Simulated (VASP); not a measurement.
A convergence study with VASP on MgO (rock salt): one setting is varied, all else stays as given below, so the limit is that of these other settings. The cell's lengths are 1 % over those of the tabulated start and one atom is moved, so it is off equilibrium.

```
MgO
1.0
    0.00000     2.12605     2.12605
    2.12605     0.00000     2.12605
    2.12605     2.12605     0.00000
Mg O
1 1
Direct
  0.00000   0.00000   0.00000
  0.48575   0.51425   0.51425
```

The numbers are results of LDA (Ceperley-Alder, Perdew-Zunger), VASP's LDA PAW potentials (set 64) (plane waves; VASP), not measurements. The tightest run used: 1000 eV cut-off, 12×12×12 Γ-centred mesh, Gaussian smearing of 0.050 eV, potentials Mg O.

Gaps are read on the run's mesh, which can miss a band edge.

The settings run are ENCUT = 250; ENCUT = 300; ENCUT = 350; ENCUT = 400; ENCUT = 450; ENCUT = 500; ENCUT = 550; ENCUT = 600; ENCUT = 650; ENCUT = 700; ENCUT = 750; ENCUT = 800; ENCUT = 850; ENCUT = 1000. From which on does the stress (every component) stay within 0.5 GPa of the tightest run?

From ENCUT = 500 on: it is off by 0.10 there and by no more than 0.5 in any finer run, while ENCUT = 450 is off by 1.09.
```json
[
 {"setting": "ENCUT = 250", "E (eV/atom)": "-6.8254", "pressure (GPa)": "-95.41", "gap on the mesh (eV)": "4.274", "plane waves": "190", "difference judged (GPa)": "84.17"},
 {"setting": "ENCUT = 300", "E (eV/atom)": "-6.7763", "pressure (GPa)": "-49.20", "gap on the mesh (eV)": "4.410", "plane waves": "259", "difference judged (GPa)": "37.99"},
 {"setting": "ENCUT = 350", "E (eV/atom)": "-6.7249", "pressure (GPa)": "-26.11", "gap on the mesh (eV)": "4.382", "plane waves": "302", "difference judged (GPa)": "14.87"},
 {"setting": "ENCUT = 400", "E (eV/atom)": "-6.7031", "pressure (GPa)": "-16.25", "gap on the mesh (eV)": "4.389", "plane waves": "360", "difference judged (GPa)": "4.99"},
 {"setting": "ENCUT = 450", "E (eV/atom)": "-6.6949", "pressure (GPa)": "-12.34", "gap on the mesh (eV)": "4.386", "plane waves": "444", "difference judged (GPa)": "1.09"},
 {"setting": "ENCUT = 500", "E (eV/atom)": "-6.6924", "pressure (GPa)": "-11.35", "gap on the mesh (eV)": "4.384", "plane waves": "531", "difference judged (GPa)": "0.10"},
 {"setting": "ENCUT = 550", "E (eV/atom)": "-6.6927", "pressure (GPa)": "-11.38", "gap on the mesh (eV)": "4.384", "plane waves": "588", "difference judged (GPa)": "0.12"},
 {"setting": "ENCUT = 600", "E (eV/atom)": "-6.6938", "pressure (GPa)": "-11.55", "gap on the mesh (eV)": "4.385", "plane waves": "654", "difference judged (GPa)": "0.30"},
 {"setting": "ENCUT = 650", "E (eV/atom)": "-6.6949", "pressure (GPa)": "-11.63", "gap on the mesh (eV)": "4.386", "plane waves": "745", "difference judged (GPa)": "0.38"},
 {"setting": "ENCUT = 700", "E (eV/atom)": "-6.6958", "pressure (GPa)": "-11.59", "gap on the mesh (eV)": "4.388", "plane waves": "869", "difference judged (GPa)": "0.34"},
 {"setting": "ENCUT = 750", "E (eV/atom)": "-6.6962", "pressure (GPa)": "-11.48", "gap on the mesh (eV)": "4.388", "plane waves": "934", "difference judged (GPa)": "0.23"},
 {"setting": "ENCUT = 800", "E (eV/atom)": "-6.6964", "pressure (GPa)": "-11.37", "gap on the mesh (eV)": "4.388", "plane waves": "1004", "difference judged (GPa)": "0.12"},
 {"setting": "ENCUT = 850", "E (eV/atom)": "-6.6965", "pressure (GPa)": "-11.29", "gap on the mesh (eV)": "4.388", "plane waves": "1106", "difference judged (GPa)": "0.04"},
 {"setting": "ENCUT = 1000", "E (eV/atom)": "-6.6965", "pressure (GPa)": "-11.25", "gap on the mesh (eV)": "4.388", "plane waves": "1411", "difference judged (GPa)": "0.00"}
]
```

Left out are rungs that failed or repeat a setting and relaxations that didn't move; long series are thinned to 24 rows.

The compound is MgO in the rock salt structure. The cell was not relaxed at this level, it is distorted from the ideal structure.
